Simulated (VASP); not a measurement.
A run of VASP 6.6.1 is set up as follows.

POSCAR

```
FeNiO4
1.0
    4.5151363400      0.0000000000      0.0000000000
    0.6903107700      5.5659363300      0.0000000000
   -0.1955504200     -0.1109791200      4.6838075100
Ni Fe O
2 2 8
Direct
    0.0210900000      0.1734600000      0.2540100000
    0.9789100000      0.8265400000      0.7459900000
    0.4956000000      0.6596000000      0.2456000000
    0.5044000000      0.3404000000      0.7544000000
    0.2510000000      0.3543000000      0.4260000000
    0.7490000000      0.6457000000      0.5740000000
    0.2170000000      0.8825000000      0.4300000000
    0.7830000000      0.1175000000      0.5700000000
    0.7340000000      0.3803000000      0.0960000000
    0.2660000000      0.6197000000      0.9040000000
    0.7830000000      0.9075000000      0.0530000000
    0.2170000000      0.0925000000      0.9470000000
```

The input INCAR.step1:

```
  PREC = Accurate
  ENCUT = 520
  ISMEAR = -5
  SIGMA = 0.0192
  LREAL = False
  LASPH = True
  NELM = 100
  LMAXMIX = 4
  NBANDS = 54
  GGA = PE
  ALGO = Normal
  EDIFF = 1E-4
  LWAVE = True
  LCHARG = False
```

The input INCAR.step2:

```
  PREC = Accurate
  ENCUT = 520
  EDIFF = 1E-6
  ISMEAR = -1
  SIGMA = 0.0192
  LREAL = False
  LASPH = True
  NELM = 100
  ALGO = Normal
  ISIF = 2
  LWAVE = False
  LCHARG = False
  LMAXMIX = 4
  METAGGA = R2SCAN
  LMIXTAU = True
  LORBIT = 10
  NBANDS = 54
  ISTART = 1
```

The input KPOINTS:

```
Automatic mesh
0
Gamma
  4 3 4
  0 0.5 0.5
```

Potentials or basis: VASP PAW PBE potentials, release 64 (Ni, Fe, O).

Run with:

```sh
$ cat potpaw_PBE.64/Ni/POTCAR potpaw_PBE.64/Fe/POTCAR potpaw_PBE.64/O/POTCAR > POTCAR
$ cp INCAR.step1 INCAR
$ mpirun -np 1 vasp_std > vasp.out
$ cp INCAR.step2 INCAR
$ mpirun -np 1 vasp_std > vasp.out
```

Question: Predict the band gap on the k mesh.

Answer: None (metal or under the smearing width).

Question: What does it give for the pressure?

Answer: -13.1 GPa.

Question: Predict the largest force.

Answer: 4.560 eV/Å.

Forces in eV/Å, atoms in the order of the input:
```
Ni  -2.099 -4.008  0.571
Ni   2.099  4.008 -0.571
Fe   0.674  0.794  0.895
Fe  -0.674 -0.794 -0.895
O    2.822  2.853  1.815
O   -2.822 -2.853 -1.815
O    1.317 -0.939 -1.222
O   -1.317  0.939  1.222
O   -1.685  1.796 -1.350
O    1.685 -1.796  1.350
O   -2.008 -0.733  1.840
O    2.008  0.733 -1.840
```

Caveat: the k mesh is coarse (spacing up to 0.38 Å⁻¹), so the values aren't converged; the PAW data sets were made with another functional, which shifts forces and pressure a little; the run has no spin polarisation; semilocal functionals often make such compounds metallic where correlation or magnetic order opens a gap, which also shifts bond lengths; tetrahedron occupations give inexact forces and stress in metals. With open d or f shells a metallic result of r2SCAN can be an artefact of self-interaction; +U or a hybrid may open a gap.

Timing: the r2SCAN single point behind this (12 atoms in its input) took 9.5 min on one MPI rank of AMD EPYC 9R45 (Zen 5). The host was shared with other jobs.
